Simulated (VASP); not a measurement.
Consider the following.

```
BeTe
1.0
    0.00000     2.83555     2.83555
    2.83555     0.00000     2.83555
    2.83555     2.83555     0.00000
Be Te
1 1
Cartesian
  0.00000   0.00000   0.00000
  1.41777   1.41777   1.41777
```

Method: PW91 GGA, VASP's PBE PAW potentials (set 64) (plane waves; VASP 6.6.1). Settings: 520 eV cut-off, 8×8×8 Γ-centred mesh, Gaussian smearing of 0.050 eV, potentials Be Te.

**Question.** The job: BeTe (zinc blende), 2 atoms, PW91, static run, 520 eV, 8×8×8 Γ-centred mesh. Roughly how much core time does it take on a busy server core?

**Answer.** About 8 core-seconds (one run on a shared machine, a rough figure). It had 29 irreducible k-points, 8 bands, up to 1249 plane waves and 13 electronic steps.

The compound is BeTe in the zinc blende structure. It was relaxed first.
